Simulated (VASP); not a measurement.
Consider the following.

```
CELL_PARAMETERS angstrom
      6.63386     0.00000     0.00000
      0.00000     4.69085     0.00000
      0.00000     0.00000    24.73786
ATOMIC_POSITIONS crystal
  In 0.00000 0.00000 0.64222
  In 0.50000 0.50000 0.54741
  In 0.00000 0.00000 0.45259
  In 0.50000 0.50000 0.35778
  Sb 0.25000 0.00000 0.54741
  Sb 0.75000 0.50000 0.64222
  Sb 0.25000 0.00000 0.35778
  Sb 0.75000 0.50000 0.45259
```

These are PBE GGA, VASP's PBE PAW potentials (set 64) (plane waves; VASP 6.6.1) values and carry that method's errors. Numerical set-up: PREC = Normal, EDIFF = 1E-5, 400 eV cut-off, 3×4×1 Γ-centred mesh, Gaussian smearing of 0.050 eV, potentials In_d Sb.

Problem. The ions are relaxed. What does this cell relax into?

Solution. 
```
CELL_PARAMETERS angstrom
      6.63386     0.00000     0.00000
      0.00000     4.69085     0.00000
      0.00000     0.00000    24.73786
ATOMIC_POSITIONS crystal
  In 0.94989 0.00000 0.61819
  In 0.52856 0.50000 0.55374
  In 0.02856 0.00000 0.44626
  In 0.44989 0.50000 0.38181
  Sb 0.27659 0.00000 0.54353
  Sb 0.74496 0.50000 0.65470
  Sb 0.24496 0.00000 0.34530
  Sb 0.77659 0.50000 0.45647
```

Problem. How much energy does the relaxation gain?

Solution. The energy (σ→0) changes by -131.5 meV/atom, in 25 ionic steps.

```
step  E(σ→0) (eV)  max force (eV/Å)  pressure (GPa)  volume (Å³)
----  -----------  ----------------  --------------  -----------
1        -25.3033             0.924           -0.07       769.80
2        -25.4598             0.838           -0.07       769.80
3        -25.7703             0.675           -0.06       769.80
4        -25.7092             1.336           -0.14       769.80
5        -25.8489             1.013           -0.07       769.80
6        -26.0081             0.809           -0.17       769.80
7        -26.2230             0.464           -0.37       769.80
8        -26.2844             0.266           -0.39       769.80
9        -26.3070             0.294           -0.33       769.80
10       -26.3072             0.305           -0.32       769.80
11       -26.3241             0.121           -0.31       769.80
12       -26.3268             0.143           -0.30       769.80
13       -26.3367             0.117           -0.25       769.80
14       -26.3418             0.107           -0.22       769.80
15       -26.3421             0.132           -0.26       769.80
16       -26.3498             0.076           -0.12       769.80
17       -26.3517             0.063           -0.13       769.80
18       -26.3521             0.073           -0.14       769.80
19       -26.3538             0.049           -0.11       769.80
20       -26.3538             0.039           -0.15       769.80
21       -26.3538             0.042           -0.15       769.80
22       -26.3547             0.035           -0.15       769.80
23       -26.3550             0.039           -0.16       769.80
24       -26.3551             0.055           -0.16       769.80
25       -26.3555             0.020           -0.17       769.80
```

The cell is a thin slab with vacuum, built from InSb (zinc blende): (110) face.
